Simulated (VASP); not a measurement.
Method: modified Becke-Johnson potential (mBJ), VASP's LDA PAW potentials (set 64) (plane waves; VASP).

Input for VASP

**INCAR**
```
# general
SYSTEM  = ZnSe
PREC    = Accurate
ENCUT   = 400
LREAL   = .FALSE.
LASPH   = .TRUE.

# electronic loop
EDIFF   = 1E-6
NELM    = 200
ALGO    = Normal
LMAXMIX = 4
LMIXTAU = .TRUE.

# smearing
ISMEAR  = 0
SIGMA   = 0.05

# functional
METAGGA = MBJ

# ions
ISIF    = 0

# output
LWAVE   = .FALSE.
LCHARG  = .FALSE.
LORBIT  = 11
```

File POSCAR:
```
ZnSe
1
    5.5618511029     0.0000000000     0.0000000000
    0.0000000000     3.9431013599     0.0000000000
    0.0000000000     0.0000000000     3.9483851311
Zn Se
2 2
Direct
  0.0001471442   0.0000000000   1.0000000000
  0.5001471442   0.5000000000   0.5000000000
  0.2498528558   0.0000000000   0.5000000000
  0.7498528558   0.5000000000   1.0000000000
```

File KPOINTS:
```
Automatic mesh
0
Gamma
4 6 6
0 0 0
```

File KPOINTS_OPT:
```
k-points along high-symmetry lines
15
Line-mode
Reciprocal
  0.000000   0.000000   0.000000 ! GAMMA
  0.500000   0.500000   0.000000 ! S

  0.000000   0.000000   0.000000 ! GAMMA
  0.000000   0.000000   0.500000 ! Z

  0.000000   0.000000   0.000000 ! GAMMA
  0.500000   0.000000   0.000000 ! X

  0.000000   0.000000   0.000000 ! GAMMA
  0.000000   0.500000   0.000000 ! Y

  0.000000   0.000000   0.000000 ! GAMMA
  0.500000   0.000000   0.500000 ! U

  0.000000   0.000000   0.000000 ! GAMMA
  0.000000   0.500000   0.500000 ! T

  0.500000   0.500000   0.000000 ! S
  0.500000   0.500000   0.500000 ! R

  0.000000   0.000000   0.500000 ! Z
  0.500000   0.500000   0.500000 ! R
```

POTCAR, in this order: Zn Se (LDA.64 set). Program: vasp_std. Read from the step before: WAVECAR.

The run wrote:

**OUTCAR**
```
 ion  position               nearest neighbor table
   1  0.000  0.000  0.000-   4 2.41   4 2.41   3 2.41   3 2.41
   2  0.500  0.500  0.500-   3 2.41   3 2.41   4 2.41   4 2.41
   3  0.250  0.000  0.500-   2 2.41   2 2.41   1 2.41   1 2.41
   4  0.750  0.500  0.000-   1 2.41   1 2.41   2 2.41   2 2.41
  LATTYP: Found a simple orthorhombic cell.
 ALAT       =     3.9431013599
 B/A-ratio  =     1.0013400039
 C/A-ratio  =     1.4105270434
 Subroutine PRICEL returns following result:
  LATTYP: Found a body centered orthorhombic cell.
 ALAT       =     3.9431013599
 B/A-ratio  =     1.0013400039
 C/A-ratio  =     1.4105270434
 Subroutine GETGRP returns: Found  4 space group operations
The static configuration has the point symmetry C_2v.
The dynamic configuration has the point symmetry C_2v.
 Subroutine INISYM returns: Found  4 space group operations
 Subroutine IBZKPT returns following result:
 Found     48 irreducible k-points:

 Following reciprocal coordinates:
            Coordinates               Weight
  0.000000  0.000000  0.000000      1.000000
  0.250000  0.000000  0.000000      2.000000
  0.500000  0.000000  0.000000      1.000000
  0.000000  0.166667  0.000000      2.000000
  0.250000  0.166667  0.000000      4.000000
  0.500000  0.166667  0.000000      2.000000
  0.000000  0.333333  0.000000      2.000000
  0.250000  0.333333  0.000000      4.000000
  0.500000  0.333333  0.000000      2.000000
  0.000000  0.500000  0.000000      1.000000
  0.250000  0.500000  0.000000      2.000000
  0.500000  0.500000  0.000000      1.000000
  0.000000  0.000000  0.166667      2.000000
  0.250000  0.000000  0.166667      4.000000
  0.500000  0.000000  0.166667      2.000000
  0.000000  0.166667  0.166667      4.000000
  0.250000  0.166667  0.166667      8.000000
...
```

### OSZICAR
```
       N       E                     dE             d eps       ncg     rms          rms(c)
DAV:   1    -0.910647181675E+02   -0.91065E+02   -0.56975E+00  2450   0.379E+01    0.547E+00
DAV:   2    -0.911777487192E+02   -0.11303E+00   -0.36709E+00  2112   0.196E+01    0.105E+01
DAV:   3    -0.913209751777E+02   -0.14323E+00   -0.22022E-01  2358   0.432E+00    0.113E+01
DAV:   4    -0.911656361801E+02    0.15534E+00   -0.53507E-01  2120   0.580E+00    0.905E+00
DAV:   5    -0.895597413468E+02    0.16059E+01   -0.47149E-01  2112   0.578E+00    0.399E+00
DAV:   6    -0.894838659963E+02    0.75875E-01   -0.36776E-01  2112   0.476E+00    0.385E+00
DAV:   7    -0.890462883027E+02    0.43758E+00   -0.10065E-01  2112   0.248E+00    0.268E+00
DAV:   8    -0.886576425098E+02    0.38865E+00   -0.29257E-02  2124   0.101E+00    0.157E+00
DAV:   9    -0.885093591164E+02    0.14828E+00   -0.37292E-02  2144   0.203E+00    0.615E-01
DAV:  10    -0.885470316127E+02   -0.37672E-01   -0.20326E-02  2132   0.157E+00    0.104E+00
DAV:  11    -0.884825672844E+02    0.64464E-01   -0.13186E-03  2400   0.317E-01    0.721E-01
DAV:  12    -0.884477970523E+02    0.34770E-01   -0.48610E-04  2156   0.317E-01    0.582E-01
DAV:  13    -0.883396198835E+02    0.10818E+00   -0.82233E-04  2280   0.206E-01    0.253E-01
DAV:  14    -0.883255052076E+02    0.14115E-01   -0.36971E-04  2136   0.166E-01    0.245E-01
DAV:  15    -0.882886686892E+02    0.36837E-01   -0.67207E-05  2370   0.692E-02    0.876E-02
DAV:  16    -0.882797871023E+02    0.88816E-02   -0.48848E-05  2226   0.679E-02    0.866E-02
DAV:  17    -0.882720185126E+02    0.77686E-02   -0.58847E-06  2326   0.409E-02    0.590E-02
DAV:  18    -0.882627570949E+02    0.92614E-02   -0.52862E-06  2046   0.219E-02    0.809E-03
DAV:  19    -0.882629091591E+02   -0.15206E-03   -0.35229E-06  1852   0.157E-02    0.137E-02
DAV:  20    -0.882619298276E+02    0.97933E-03   -0.49483E-07  1188   0.788E-03    0.940E-03
DAV:  21    -0.882605397800E+02    0.13900E-02   -0.16051E-07  1158   0.394E-03    0.416E-03
DAV:  22    -0.882595168028E+02    0.10230E-02   -0.16341E-07  1146   0.282E-03    0.250E-03
DAV:  23    -0.882588246960E+02    0.69211E-03   -0.65359E-08  1158   0.204E-03    0.570E-04
DAV:  24    -0.882587956364E+02    0.29060E-04   -0.21438E-08  1164   0.165E-03    0.102E-03
DAV:  25    -0.882586772647E+02    0.11837E-03   -0.40997E-09  1164   0.925E-04    0.405E-04
DAV:  26    -0.882586579092E+02    0.19355E-04   -0.12141E-09  1116   0.295E-04    0.279E-04
DAV:  27    -0.882586298873E+02    0.28022E-04   -0.67935E-10  1128   0.448E-04    0.224E-04
DAV:  28    -0.882586879408E+02   -0.58053E-04   -0.67827E-10  1116   0.194E-04    0.358E-05
DAV:  29    -0.882586892382E+02   -0.12974E-05   -0.25546E-10  1104   0.168E-04    0.139E-04
DAV:  30    -0.882586925696E+02   -0.33314E-05   -0.29219E-11  1080   0.543E-05    0.119E-04
DAV:  31    -0.882587027610E+02   -0.10191E-04   -0.62698E-12  1092   0.218E-05    0.682E-05
DAV:  32    -0.882587115295E+02   -0.87685E-05   -0.62478E-12  1086   0.334E-05    0.343E-05
DAV:  33    -0.882587177755E+02   -0.62460E-05   -0.64933E-12  1080   0.190E-05    0.111E-05
DAV:  34    -0.882587185645E+02   -0.78904E-06   -0.28996E-12  1092   0.148E-05
   1 F= -.88258719E+02 E0= -.88258719E+02  d E =-.110047E-14
       N       E                     dE             ncg
       N       E                     dE             ncg
       N       E                     dE             ncg
```

OUTCAR:
```
------------------------ aborting loop because EDIFF is reached ----------------------------------------
  volume of cell :       86.59
      direct lattice vectors                 reciprocal lattice vectors
     5.561851103  0.000000000  0.000000000     0.179796255  0.000000000  0.000000000
     0.000000000  3.943101360  0.000000000     0.000000000  0.253607480  0.000000000
     0.000000000  0.000000000  3.948385131     0.000000000  0.000000000  0.253268100
  FREE ENERGIE OF THE ION-ELECTRON SYSTEM (eV)
  ---------------------------------------------------
  free  energy   TOTEN  =       -88.2587185645 eV

  energy  without entropy=      -88.2587185645  energy(sigma->0) =      -88.25871856

     CMBJ =    1.0000

     CMBJA=   -0.0120

     CMBJB=    1.0230

     CMBJE=    0.5000

    CMBJ =    1.2823

 total charge

# of ion       s       p       d       tot
------------------------------------------
    1        0.442   0.427   9.804  10.673
    2        0.442   0.427   9.804  10.673
    3        1.552   2.728   0.034   4.314
    4        1.552   2.728   0.034   4.314
--------------------------------------------------
tot          3.988   6.310  19.675  29.973
```
(Selected blocks of OUTCAR.)

File OUTCAR:
```
 val. band max:        2.5036840940   @ k =   0.0000   0.0000   0.0000

 cond. band min:       5.4657600330   @ k =   0.0000   0.0000   0.0000


 Fermi energy:         2.7590403035

 k-point     1 :       0.0000    0.0000    0.0000
  band No.  band energies     occupation
      1     -10.8183      2.00000
      2      -9.7451      2.00000
      3      -3.9058      2.00000
      4      -3.9048      2.00000
      5      -3.9043      2.00000
      6      -3.7953      2.00000
      7      -3.6230      2.00000
      8      -3.6228      2.00000
      9      -3.4116      2.00000
     10      -3.4108      2.00000
     11      -3.3569      2.00000
     12      -3.2443      2.00000
     13      -1.9321      2.00000
     14       0.3219      2.00000
     15       0.3364      2.00000
     16       2.4865      2.00000
     17       2.4951      2.00000
     18       2.5037      2.00000
     19       5.4658      0.00000
     20       6.3050      0.00000
     21       6.8957      0.00000
     22       9.1424      0.00000

 k-point     2 :       0.2500    0.0000    0.0000
  band No.  band energies     occupation
      1     -10.6831      2.00000
      2      -9.9266      2.00000
      3      -3.9066      2.00000
      4      -3.8734      2.00000
      5      -3.8725      2.00000
      6      -3.8274      2.00000
      7      -3.6749      2.00000
      8      -3.6749      2.00000
      9      -3.4245      2.00000
     10      -3.4032      2.00000
     11      -3.3835      2.00000
     12      -3.3648      2.00000
     13      -1.3032      2.00000
     14       0.5851      2.00000
     15       0.5990      2.00000
     16       1.5125      2.00000
     17       2.0808      2.00000
     18       2.0909      2.00000
     19       6.5859      0.00000
     20       6.5953      0.00000
     21       7.2105      0.00000
     22       8.4765      0.00000

 k-point     3 :       0.5000    0.0000    0.0000
  band No.  band energies     occupation
      1     -10.3275      2.00000
...
```

mBJ is a potential without an energy functional, so only the levels count.

The compound is ZnSe in the zinc blende structure. This bulk cell, without vacuum, stands for a (110) film held at an in-plane strain of +0 % and +0 %. Its axes are slightly off the cubic ratio (1.4105 instead of √2), which splits the top three valence levels at Γ. In the exactly cubic crystal they are degenerate without spin–orbit coupling, which is left out here.
